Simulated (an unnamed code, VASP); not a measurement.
# SnGe in two plane-wave programs, part 3 of 3

Wanted: the spread between two codes on one cell, functional and k mesh. The cell is generated by rule, not measured, and may not be a known phase. The cell is taken from a series of runs on this material, whose earlier steps may have relaxed or scaled it; both programs get it as it stands.

VASP 6.6.1 and the unnamed code.

So far: The starting structure; the unnamed code: zone-centre phonons, PBEsol; VASP: zone-centre phonons, PBEsol.

**3. VASP: zone-centre phonons, PBEsol (continued)**

Level of this step: PBEsol; plane waves and PAW (Sn_d, Ge_d); invented cell (VASP).

Numbers of over 12 decimals in the logs are rounded to 6 here.

From OUTCAR (step 3):

```text
ion  position               nearest neighbor table
   1  0.143  0.857  0.250-   4 2.83   4 2.83   4 2.86   3 3.01   3 3.01   2 3.15   2 3.15   4 3.23

  LATTYP: Found a base centered orthorhombic cell.
 ALAT       =     5.6481072376
 B/A-ratio  =     1.0780165652
 C/A-ratio  =     0.9301099481

 Subroutine GETGRP returns: Found  8 space group operations
 (whereof  4 operations were pure point group operations)

The static configuration has the point symmetry C_2h.
 The point group associated with its full space group is D_2h.

 Found    155 irreducible k-points:

   k-points           NKPTS =    155   k-points in BZ     NKDIM =    155   number of bands    NBANDS=     34

   dimension x,y,z NGX =    30 NGY =   30 NGZ =   40
   dimension x,y,z NGXF=    60 NGYF=   60 NGZF=   80

   ENCUT  =  500.0 eV  36.75 Ry    6.06 a.u.   7.57  7.57  9.58*2*pi/ulx,y,z

   NELECT =      56.0000    total number of electrons

 k-points in reciprocal lattice and weights: Automatic mesh
   0.00000000  0.00000000  0.00000000       0.001
   0.10000000  0.00000000  0.00000000       0.005
   0.20000000  0.00000000  0.00000000       0.005
   0.30000000  0.00000000  0.00000000       0.005
   0.40000000 -0.00000000  0.00000000       0.005
   0.50000000  0.00000000  0.00000000       0.003
   0.10000000  0.10000000  0.00000000       0.003
   0.20000000  0.10000000  0.00000000       0.005
   0.30000000  0.10000000  0.00000000       0.005
[...]
-0.40000000  0.40000000  0.50000000       0.003
   0.50000000  0.50000000  0.50000000       0.001

 average (electrostatic) potential at core
       1 -99.2643       2 -99.2643       3 -71.4369       4 -71.4369

  Total       -0.0286758     -0.0250371     -0.0240888      0.0000000     -0.0000000      0.0000000
  in kB       -0.5086124     -0.4440741     -0.4272557      0.0000000     -0.0000000      0.0000000
  external PRESSURE =      -0.4599808 kB  Pullay stress =       0.0000000 kB

  energy-cutoff  :      500.00
  volume of cell :       90.33
      direct lattice vectors                 reciprocal lattice vectors
     2.824053619 -3.044376582  0.000000000     0.177050463 -0.164237238  0.000000000
     2.824053619  3.044376582  0.000000000     0.177050463  0.164237238  0.000000000
     0.000000000  0.000000000  5.253360729     0.000000000  0.000000000  0.190354337

 POSITION                                       TOTAL-FORCE (eV/Angst)
 -----------------------------------------------------------------------------------
      2.82405      2.17112      1.31334         0.000000      0.001471     -0.000000
      2.82405     -2.17112      3.94002         0.000000     -0.001471     -0.000000
      2.82405      0.69166      3.94002         0.000000      0.001724      0.000000
      2.82405     -0.69166      1.31334         0.000000     -0.001724      0.000000
 -----------------------------------------------------------------------------------
    total drift:                               -0.000000      0.000000     -0.000000

 Eigenvectors and eigenvalues of the dynamical matrix
 ----------------------------------------------------

   1 f  =    5.049633 THz    31.727783 2PiTHz  168.437642 cm-1    20.883597 meV
             X         Y         Z           dx          dy          dz
      2.824054  2.171122  1.313340     0.405232   -0.000000    0.000000
      2.824054 -2.171122  3.940021    -0.405232    0.000000    0.000000
      2.824054  0.691658  3.940021     0.579471   -0.000000    0.000000
      2.824054 -0.691658  1.313340    -0.579471    0.000000    0.000000

   2 f  =    4.860834 THz    30.541523 2PiTHz  162.139980 cm-1    20.102786 meV
             X         Y         Z           dx          dy          dz
      2.824054  2.171122  1.313340     0.436499    0.000000    0.000000
      2.824054 -2.171122  3.940021     0.436499   -0.000000    0.000000
      2.824054  0.691658  3.940021    -0.556299   -0.000000    0.000000
      2.824054 -0.691658  1.313340    -0.556299   -0.000000    0.000000

   3 f  =    3.813851 THz    23.963133 2PiTHz  127.216377 cm-1    15.772813 meV
             X         Y         Z           dx          dy          dz
      2.824054  2.171122  1.313340     0.000000    0.000000    0.512490
      2.824054 -2.171122  3.940021     0.000000   -0.000000   -0.512490
      2.824054  0.691658  3.940021    -0.000000    0.000000   -0.487190
      2.824054 -0.691658  1.313340    -0.000000   -0.000000    0.487190

   4 f  =    3.581325 THz    22.502130 2PiTHz  119.460153 cm-1    14.811165 meV
             X         Y         Z           dx          dy          dz
      2.824054  2.171122  1.313340     0.000000   -0.489157    0.000000
      2.824054 -2.171122  3.940021     0.000000    0.489157   -0.000000
      2.824054  0.691658  3.940021    -0.000000   -0.510613   -0.000000
      2.824054 -0.691658  1.313340     0.000000    0.510613    0.000000

   5 f  =    3.396008 THz    21.337750 2PiTHz  113.278647 cm-1    14.044756 meV
             X         Y         Z           dx          dy          dz
      2.824054  2.171122  1.313340     0.000000   -0.433819    0.000000
      2.824054 -2.171122  3.940021     0.000000   -0.433819   -0.000000
      2.824054  0.691658  3.940021    -0.000000    0.558392    0.000000
      2.824054 -0.691658  1.313340    -0.000000    0.558392    0.000000

   6 f  =    2.842899 THz    17.862459 2PiTHz   94.828892 cm-1    11.757279 meV
             X         Y         Z           dx          dy          dz
      2.824054  2.171122  1.313340     0.000000   -0.000000    0.436282
      2.824054 -2.171122  3.940021    -0.000000   -0.000000    0.436282
      2.824054  0.691658  3.940021    -0.000000    0.000000   -0.556469
      2.824054 -0.691658  1.313340    -0.000000    0.000000   -0.556469

   7 f  =    2.379132 THz    14.948530 2PiTHz   79.359317 cm-1     9.839297 meV
             X         Y         Z           dx          dy          dz
      2.824054  2.171122  1.313340    -0.000000    0.000000   -0.487190
      2.824054 -2.171122  3.940021     0.000000   -0.000000    0.487190
      2.824054  0.691658  3.940021     0.000000   -0.000000   -0.512490
      2.824054 -0.691658  1.313340    -0.000000    0.000000    0.512490

   8 f  =    1.290930 THz     8.111154 2PiTHz   43.060801 cm-1     5.338856 meV
             X         Y         Z           dx          dy          dz
      2.824054  2.171122  1.313340     0.579471   -0.000000   -0.000000
      2.824054 -2.171122  3.940021    -0.579471    0.000000    0.000000
      2.824054  0.691658  3.940021    -0.405232    0.000000    0.000000
      2.824054 -0.691658  1.313340     0.405232   -0.000000    0.000000

   9 f  =    1.198152 THz     7.528213 2PiTHz   39.966060 cm-1     4.955158 meV
             X         Y         Z           dx          dy          dz
      2.824054  2.171122  1.313340     0.000000    0.510613    0.000000
      2.824054 -2.171122  3.940021    -0.000000   -0.510613    0.000000
      2.824054  0.691658  3.940021    -0.000000   -0.489157    0.000000
      2.824054 -0.691658  1.313340     0.000000    0.489157    0.000000

  10 f/i=    0.003407 THz     0.021407 2PiTHz    0.113649 cm-1     0.014091 meV
             X         Y         Z           dx          dy          dz
      2.824054  2.171122  1.313340     0.000000    0.000000    0.556469
      2.824054 -2.171122  3.940021     0.000000    0.000000    0.556469
      2.824054  0.691658  3.940021     0.000000    0.000000    0.436282
      2.824054 -0.691658  1.313340     0.000000    0.000000    0.436282

  11 f/i=    0.007719 THz     0.048499 2PiTHz    0.257475 cm-1     0.031923 meV
             X         Y         Z           dx          dy          dz
      2.824054  2.171122  1.313340    -0.556299    0.000000    0.000000
      2.824054 -2.171122  3.940021    -0.556299    0.000000    0.000000
      2.824054  0.691658  3.940021    -0.436499    0.000000    0.000000
      2.824054 -0.691658  1.313340    -0.436499    0.000000    0.000000

  12 f/i=    0.010940 THz     0.068738 2PiTHz    0.364918 cm-1     0.045244 meV
             X         Y         Z           dx          dy          dz
      2.824054  2.171122  1.313340     0.000000    0.558392   -0.000000
      2.824054 -2.171122  3.940021     0.000000    0.558392   -0.000000
      2.824054  0.691658  3.940021     0.000000    0.433819   -0.000000
      2.824054 -0.691658  1.313340     0.000000    0.433819   -0.000000

 ELASTIC MODULI CONTR FROM IONIC RELAXATION (kBar)
 Direction    XX          YY          ZZ          XY          YZ          ZX
 --------------------------------------------------------------------------------
 XX         -37.1001    113.4699    -10.5351      0.0000      0.0000      0.0000
 YY         113.4699   -398.9112     62.3585      0.0000     -0.0000      0.0000
 ZZ         -10.5351     62.3585    -20.5032     -0.0000      0.0000      0.0000
 XY           0.0000      0.0000     -0.0000     -1.8613      0.0000      0.0000
 YZ           0.0000     -0.0000      0.0000      0.0000    -59.9226      0.0000
 ZX           0.0000      0.0000      0.0000      0.0000      0.0000      0.0000
 --------------------------------------------------------------------------------
```

Energies printed during the response cycles are not total energies of the cell. The PAW data sets were made with PBE, which is usual practice but a small mismatch for other functionals.

**4. Comparison**

Known differences besides the PAW data sets themselves: the cutoff is 420 eV in the unnamed code and 500 eV in VASP; the unnamed code makes its cores anew for this functional, VASP keeps those of its PBE data sets. Total energies have different zeros and are not compared.

Both answers:

| quantity | unnamed code | VASP | difference |
| --- | --- | --- | --- |
| mode 4 (cm⁻¹) | 38.1 | 40.0 | -1.9 |
| mode 5 (cm⁻¹) | 41.0 | 43.1 | -2.0 |
| mode 6 (cm⁻¹) | 78.6 | 79.4 | -1.01 % |
| mode 7 (cm⁻¹) | 94.6 | 94.8 | -0.24 % |
| mode 8 (cm⁻¹) | 112.1 | 113.3 | -1.04 % |
| mode 9 (cm⁻¹) | 118.6 | 119.5 | -0.74 % |
| mode 10 (cm⁻¹) | 125.0 | 127.2 | -1.70 % |
| mode 11 (cm⁻¹) | 161.6 | 162.1 | -0.31 % |
| mode 12 (cm⁻¹) | 168.1 | 168.4 | -0.21 % |

**5. Summary of results**

```
difference in mode 5 (zone-centre phonons, PBEsol)  : -2.0 cm⁻¹
difference in mode 10 (zone-centre phonons, PBEsol) : -1.7 %
```

**Reading.** The difference in mode 5 is -2.0 cm⁻¹ (zone-centre phonons, PBEsol). Among the rows given in per cent, the largest difference of the zone-centre phonons, PBEsol pair is in mode 10, -1.7 %. How closely two codes agree says nothing of how well the functional describes the real material.

[Lines on the potential files, build, host, timing and source positions are cut from VASP's logs without a mark.]

[Logs are printed without paths, hosts, clocks, repeated set-up lines and the standing remarks that a program may print on its own settings, such as how far it seeks lower states.]

[Hosts, paths, dates, database ids (printed as entryN), source tags and the programs' standing remarks are cut or masked in the printed files.]
